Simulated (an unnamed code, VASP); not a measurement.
## One calculation of AlTe2, two programs

```
Al Te
1.0
     4.71323    0.00000    0.00000
     0.00000    4.71323    0.00000
     0.00000    0.00000    3.90250
Al Te
1 2
Cartesian
  2.3566 2.3566 1.9513
  0.0000 2.3566 0.0000
  2.3566 0.0000 0.0000
```

Alike in both runs: task relaxation of cell and atoms; functional PBE; k mesh 10 × 10 × 12; occupations gaussian, width 0.1 eV; no spin polarisation.

```csv
,VASP,unnamed code
version,VASP 6.6.1,unnamed code
potentials or method,"VASP PAW PBE potentials, release 64 (Al, Te)","scalar-relativistic, plane waves, PAW"
plane-wave cutoff (eV),600,420
valence electrons in the cell,15,35
```

VASP gave:

- gap on the k mesh at the Fermi level, each at its own relaxed structure (eV): none
- relaxed volume (Å³/atom): 28.86
- relaxed cell length with the largest relative difference (Å): 3.923

**Question.** What did the unnamed code give for the same quantities?

**Answer.** gap on the k mesh at the Fermi level, each at its own relaxed structure (eV): none; relaxed volume (Å³/atom): 28.87; relaxed cell length with the largest relative difference (Å): 3.924.

A gap of «none» marks a metal or a gap that the smearing closes. The two sets of potentials don't hold the same shells in valence.

Spin-orbit coupling is left out, which matters for the levels of Te.

Cost of the runs:

- unnamed code: 55 s of wall time on 1 thread of an Intel Xeon Platinum 8375C (Ice Lake), started by `dft run input.yaml --threads 1 --pin off --max-ram 2048MiB --backend cpu --events-out ev --progress --plain --runs-dir out`.

Each time is that of a single run on a host shared with other jobs, which can slow it. The unnamed code's time covers its whole relaxation, of 4 steps. The unnamed code was a development build. These times show the scale of the cost.
